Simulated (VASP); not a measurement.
Data:

```
EuO
1.0
    0.00000     2.45901     2.45901
    2.45901     0.00000     2.45901
    2.45901     2.45901     0.00000
Eu O
1 1
Direct
  0.00000   0.00000   0.00000
  0.50000   0.50000   0.50000
```

Level of theory: r2SCAN+rVV10, VASP's PBE PAW potentials (set 64) (plane waves; VASP). Run with 520 eV cut-off, 10×10×10 Γ-centred mesh, tetrahedra with Blöchl corrections, potentials Eu_2 O.

The 4f electrons are frozen in the core of the lanthanide potential, so 4f levels, which can set the real gap, and their magnetism are missing.

Problem. Tabulate the total density of states (states/eV per cell) against energy (eV; zero at the valence-band maximum or, without a gap, the Fermi level).

Solution. 
(E (eV), DOS (states/eV)): (-9.96, 0.00); (-9.24, 0.00); (-8.64, 0.00); (-7.92, 0.00); (-7.20, 0.00); (-6.48, 0.00); (-5.88, 0.00); (-5.16, 0.00); (-4.44, 0.00); (-3.84, 0.00); (-3.12, 0.00); (-2.40, 0.39); (-1.80, 1.92); (-1.08, 2.80); (-0.36, 5.02); (0.36, 0.00); (0.96, 0.00); (1.68, 0.00); (2.40, 0.00); (3.00, 0.00); (3.72, 0.18); (4.44, 0.32); (5.16, 0.46); (5.76, 0.73); (6.48, 0.93)
Within 2 eV below the valence-band maximum the largest weight inside VASP's projection spheres is O p, then Eu p.

The structure comes from a measured EuO entry (Fm-3m) of the Crystallography Open Database, whose conditions weren't checked. It was relaxed first, which changed the volume by -13 %.
